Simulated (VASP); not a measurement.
All values below come from PBE GGA, VASP's PBE PAW potentials (set 64) (plane waves; VASP 6.6.1).

VASP ran on this input.

**INCAR**
```
LMAXMIX  =  4   # l cut-off of mixed one-centre charges
SYSTEM  =  Li2Se
LWAVE  =  .FALSE.
LREAL  =  .FALSE.   # projection in real space or not
PREC  =  Accurate
EDIFF  =  1E-6   # SCF stop (eV)
NELM  =  100
LASPH  =  .TRUE.   # aspherical one-centre terms
ISIF  =  2
ENCUT  =  400   # plane-wave cut-off (eV)
ALGO  =  Normal   # blocked Davidson
GGA  =  PE
LCHARG  =  .FALSE.
SIGMA  =  0.05
ISMEAR  =  -1
```

POSCAR:
```
Li2Se
1
    0.0000000000     2.9760450000     2.9760450000
    2.9760450000     0.0000000000     2.9760450000
    2.9760450000     2.9760450000     0.0000000000
Li Se
2 1
Direct
  0.7600670000   0.7442650000   0.7356080000
  0.2505020000   0.2484290000   0.2626650000
 -0.0105690000   0.0073060000   0.0017270000
```

**KPOINTS**
```
Automatic mesh
0
G
 8 8 8
0 0 0
```

POTCAR, in this order: Li_sv Se (PBE.64 set). Program: vasp_std.

The resulting files:

### OSZICAR
```
       N       E                     dE             d eps       ncg     rms          rms(c)
DAV:   1     0.339495620887E+02    0.33950E+02   -0.50302E+03  5200   0.996E+02
DAV:   2    -0.528963578509E+01   -0.39239E+02   -0.37501E+02  6192   0.174E+02
DAV:   3    -0.111971524021E+02   -0.59075E+01   -0.58931E+01  9878   0.513E+01
DAV:   4    -0.113573872014E+02   -0.16023E+00   -0.16013E+00  7030   0.105E+01
DAV:   5    -0.113604348414E+02   -0.30476E-02   -0.30475E-02  8346   0.121E+00    0.290E+00
DAV:   6    -0.111695470120E+02    0.19089E+00   -0.33274E-01  5646   0.258E+00    0.181E+00
DAV:   7    -0.111570349428E+02    0.12512E-01   -0.16305E-01  6958   0.199E+00    0.758E-01
DAV:   8    -0.111651172180E+02   -0.80823E-02   -0.22297E-02  6472   0.107E+00    0.201E-01
DAV:   9    -0.111652179501E+02   -0.10073E-03   -0.13016E-03  7272   0.220E-01    0.921E-02
DAV:  10    -0.111655512035E+02   -0.33325E-03   -0.58741E-04  5668   0.158E-01    0.380E-02
DAV:  11    -0.111655557905E+02   -0.45870E-05   -0.32932E-05  7208   0.429E-02    0.604E-03
DAV:  12    -0.111655593324E+02   -0.35419E-05   -0.67935E-06  5714   0.182E-02    0.133E-03
DAV:  13    -0.111655593554E+02   -0.23027E-07   -0.88195E-08  4924   0.315E-03
   1 F= -.11165559E+02 E0= -.11165559E+02  d E =-.433704E-11
```

### OUTCAR
```
------------------------ aborting loop because EDIFF is reached ----------------------------------------
  FORCE on cell =-STRESS in cart. coord.  units (eV):
  Direction    XX          YY          ZZ          XY          YZ          ZX
  --------------------------------------------------------------------------------------
  Total       -0.2783466     -0.2939902     -0.2933485      0.0106712     -0.1345164     -0.0879803
  in kB       -8.4595634     -8.9350085     -8.9155060      0.3243224     -4.0882495     -2.6739147
  external PRESSURE =      -8.7700260 kB  Pullay stress =       0.0000000 kB
  volume of cell :       52.72
      direct lattice vectors                 reciprocal lattice vectors
     0.000000000  2.976045000  2.976045000    -0.168008212  0.168008212  0.168008212
     2.976045000  0.000000000  2.976045000     0.168008212 -0.168008212  0.168008212
     2.976045000  2.976045000  0.000000000     0.168008212  0.168008212 -0.168008212
 POSITION                                       TOTAL-FORCE (eV/Angst)
 -----------------------------------------------------------------------------------
      4.40417      4.45120      4.47696         0.217045      0.019752     -0.045356
      1.52104      1.52721      1.48484        -0.068181     -0.152338      0.000595
      0.02688      2.94973      2.96633        -0.148864      0.132586      0.044761
 -----------------------------------------------------------------------------------
    total drift:                                0.000051      0.000503     -0.000300
  FREE ENERGIE OF THE ION-ELECTRON SYSTEM (eV)
  ---------------------------------------------------
  free  energy   TOTEN  =       -11.1655593554 eV

  energy  without entropy=      -11.1655593554  energy(sigma->0) =      -11.16555936
```
(Selected blocks of OUTCAR.)

At this cut-off the stress carries a Pulay error, which pulls relaxed volumes low.

The structure comes from a computed database's Li2Se entry; how it stands against other phases isn't given here. The cell was not relaxed at this level, atoms are displaced from their ideal sites.
